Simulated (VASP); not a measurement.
Consider the following.

```yaml
crystal:
  lattice:
    - [1.54107, -2.66921, 0.00000]
    - [1.54107, 2.66921, 0.00000]
    - [0.00000, 0.00000, 3.50313]
  atoms:
    - { symbol: Mg, position: [0.00000, 0.00000, 0.00000] }
    - { symbol: B, position: [0.33333, 0.66667, 0.50000] }
    - { symbol: B, position: [0.66667, 0.33333, 0.50000] }
```

Level of theory: PBE GGA, VASP's PBE PAW potentials (set 64) (plane waves; VASP). Run with 600 eV cut-off, 18×18×12 Γ-centred mesh, first-order Methfessel-Paxton smearing of 0.10 eV, potentials Mg B.

Each row applies one change to this cell, which was relaxed at other settings and keeps the small stress of the first row; at a fixed cut-off the stress holds a Pulay part, so it need not integrate to ΔE exactly. Stress is in GPa, positive when the cell is compressed.

```
change                                    ΔE (meV/atom)     σxx     σyy    σzz  largest shear component, with its sign (GPa)  largest force (eV/Å)
----------------------------------------  -------------  ------  ------  -----  --------------------------------------------  --------------------
none                                                0.0   -1.06   -1.06   1.00                                          0.00                 0.000
biaxial strain of +0.5 % in the xy plane            1.3   -3.50   -3.50   0.78                                          0.00                 0.000
biaxial strain of -0.5 % in the xy plane            0.2    1.47    1.47   1.26                                          0.00                 0.000
biaxial strain of +1.0 % in the xy plane            4.1   -5.81   -5.81   0.53                                          0.00                 0.000
biaxial strain of -1.0 % in the xy plane            1.8    4.07    4.07   1.61                                          0.00                 0.000
biaxial strain of +1.5 % in the xy plane            8.3   -7.95   -7.95   0.19                                          0.00                 0.000
biaxial strain of -1.5 % in the xy plane            5.1    6.76    6.76   2.01                                          0.00                 0.000
biaxial strain of +2.0 % in the xy plane           13.7   -9.96   -9.96  -0.20                                          0.00                 0.000
biaxial strain of -2.0 % in the xy plane            9.9    9.57    9.57   2.44                                          0.00                 0.000
biaxial strain of +2.5 % in the xy plane           20.4  -11.87  -11.87  -0.60                                          0.00                 0.000
biaxial strain of -2.5 % in the xy plane           16.4   12.50   12.50   2.88                                          0.00                 0.000
biaxial strain of +3.0 % in the xy plane           28.2  -13.70  -13.70  -0.99                                          0.00                 0.000
biaxial strain of -3.0 % in the xy plane           24.7   15.56   15.56   3.34                                          0.00                 0.000
```

Failed runs are left out, and for metals the shear rows, which the mesh's noise covers.

The compound is MgB2 in the AlB2 type structure.
